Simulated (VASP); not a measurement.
These are PBE GGA, VASP's PBE PAW potentials (set 64) (plane waves; VASP) values and carry that method's errors.

A VASP calculation is set up with these files.

POSCAR:
```
Ga31As32
1
   11.5222104216     0.0000000000     0.0000000000
    0.0000000000    11.5222104216    -0.0000000000
   -0.0000000000    -0.0000000000    11.5222104216
Ga As
31 32
Direct
  0.5000000000   0.0000000000   0.0000000000
  0.7500000000   0.2500000000   0.0000000000
  0.7500000000   0.0000000000   0.2500000000
  0.0000000000   0.0000000000   0.0000000000
  0.2500000000   0.2500000000   0.0000000000
  0.5000000000   0.5000000000   0.0000000000
  0.7500000000   0.7500000000   0.0000000000
  0.2500000000   0.0000000000   0.2500000000
  0.5000000000   0.2500000000   0.2500000000
  0.7500000000   0.5000000000   0.2500000000
  0.5000000000   0.0000000000   0.5000000000
  0.7500000000   0.2500000000   0.5000000000
  0.7500000000   0.0000000000   0.7500000000
  0.0000000000   0.5000000000   0.0000000000
  0.2500000000   0.7500000000   0.0000000000
  0.0000000000   0.2500000000   0.2500000000
  0.2500000000   0.5000000000   0.2500000000
  0.5000000000   0.7500000000   0.2500000000
  0.0000000000   0.0000000000   0.5000000000
  0.2500000000   0.2500000000   0.5000000000
  0.7500000000   0.7500000000   0.5000000000
  0.2500000000   0.0000000000   0.7500000000
  0.5000000000   0.2500000000   0.7500000000
  0.7500000000   0.5000000000   0.7500000000
  0.0000000000   0.7500000000   0.2500000000
  0.0000000000   0.5000000000   0.5000000000
  0.2500000000   0.7500000000   0.5000000000
  0.0000000000   0.2500000000   0.7500000000
  0.2500000000   0.5000000000   0.7500000000
  0.5000000000   0.7500000000   0.7500000000
  0.0000000000   0.7500000000   0.7500000000
  0.6250000000   0.1250000000   0.1250000000
  0.8750000000   0.3750000000   0.1250000000
  0.8750000000   0.1250000000   0.3750000000
  0.1250000000   0.1250000000   0.1250000000
  0.3750000000   0.3750000000   0.1250000000
  0.6250000000   0.6250000000   0.1250000000
  0.8750000000   0.8750000000   0.1250000000
  0.3750000000   0.1250000000   0.3750000000
  0.6254130000   0.3791350000   0.3785160000
  0.8750000000   0.6250000000   0.3750000000
  0.6250000000   0.1250000000   0.6250000000
  0.8750000000   0.3750000000   0.6250000000
  0.8750000000   0.1250000000   0.8750000000
  0.1250000000   0.6250000000   0.1250000000
  0.3750000000   0.8750000000   0.1250000000
  0.1250000000   0.3750000000   0.3750000000
  0.3759360000   0.6266890000   0.3753570000
  0.6250000000   0.8750000000   0.3750000000
  0.1250000000   0.1250000000   0.6250000000
  0.3760740000   0.3791450000   0.6264650000
  0.6245300000   0.6225620000   0.6284130000
  0.8750000000   0.8750000000   0.6250000000
  0.3750000000   0.1250000000   0.8750000000
  0.6250000000   0.3750000000   0.8750000000
  0.8750000000   0.6250000000   0.8750000000
  0.1250000000   0.8750000000   0.3750000000
  0.1250000000   0.6250000000   0.6250000000
  0.3750000000   0.8750000000   0.6250000000
  0.1250000000   0.3750000000   0.8750000000
  0.3750000000   0.6250000000   0.8750000000
  0.6250000000   0.8750000000   0.8750000000
  0.1250000000   0.8750000000   0.8750000000
```

KPOINTS:
```
Regular mesh
0
gamma
1 1 1
```

INCAR:
```
ALGO=Fast
EDIFF=1E-5
EDIFFG=-0.03
ENCUT=400
GGA=PE
IBRION=2
ISIF=2
ISMEAR=0
ISPIN=2
ISYM=0
LASPH=.True.
LCHARG=.False.
LMAXMIX=4
LORBIT=10
LREAL=Auto
LWAVE=.False.
MAGMOM=63*0.0476
NELECT=251.0
NELM=100
NELMIN=4
NSW=60
NUPDOWN=3
PREC=Normal
SIGMA=0.05
SYSTEM=Ga31As32
```

POTCAR, in this order: Ga As (PBE.64 set). Program: vasp_gam.

The cell is charged, with a uniform compensating background. The supercell is sampled at Γ alone, which is coarse: total energies, pressure and levels can be off, energies of defects by several tenths of an eV.

### Question
What does the run give for the energy per atom (σ→0)?

### Answer

```yaml
energy per atom (σ→0): -4.095 eV/atom
```

**OSZICAR**
```
...
RMM:   4    -0.257994748590E+03   -0.77580E-08   -0.30554E-08    51   0.138E-03
  15 F= -.25799475E+03 E0= -.25795732E+03  d E =-.319326E-03  mag=     3.0000
       N       E                     dE             d eps       ncg     rms          rms(c)
DAV:   1    -0.257994916087E+03   -0.16750E-03   -0.13464E-02   644   0.217E-01    0.437E-02
RMM:   2    -0.257994983114E+03   -0.67027E-04   -0.80543E-04   632   0.523E-02    0.163E-02
RMM:   3    -0.257994996635E+03   -0.13520E-04   -0.13227E-04   618   0.216E-02    0.102E-02
RMM:   4    -0.257994998188E+03   -0.15539E-05   -0.21491E-05   414   0.859E-03
  16 F= -.25799500E+03 E0= -.25795749E+03  d E =-.249598E-03  mag=     3.0000
```

The cell is a supercell with a defect, built from GaAs (zinc blende): vac_Ga, charge +2. The total moment was held at 3 μB (NUPDOWN=3), so this is an imposed high-spin state and not necessarily the lowest one.
